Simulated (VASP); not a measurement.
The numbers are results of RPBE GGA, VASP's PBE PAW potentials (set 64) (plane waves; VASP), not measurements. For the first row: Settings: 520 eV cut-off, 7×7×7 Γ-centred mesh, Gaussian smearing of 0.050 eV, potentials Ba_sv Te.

```
system            energy (eV/atom)
----------------  ----------------
BaTe (rock salt)           -4.0460
Ba (bcc)                   -1.6864
Te (trig)                  -2.8280
```

The references are the elements' solids at the same level; no temperature or zero-point terms are added. RPBE, run here without a dispersion correction, lets the chains of trigonal Te drift apart (a = 6.55 Å, far wider than in real tellurium), so the Te reference is close to a set of separate chains.  Spin-orbit coupling is left out in all three rows.

### Question
What is the formation energy per atom of BaTe?

### Answer
The references average (1×(-1.6864) + 1×(-2.8280))/2 = -2.2572 eV, so the formation energy is -4.0460 − (-2.2572) = -1.789 eV/atom.
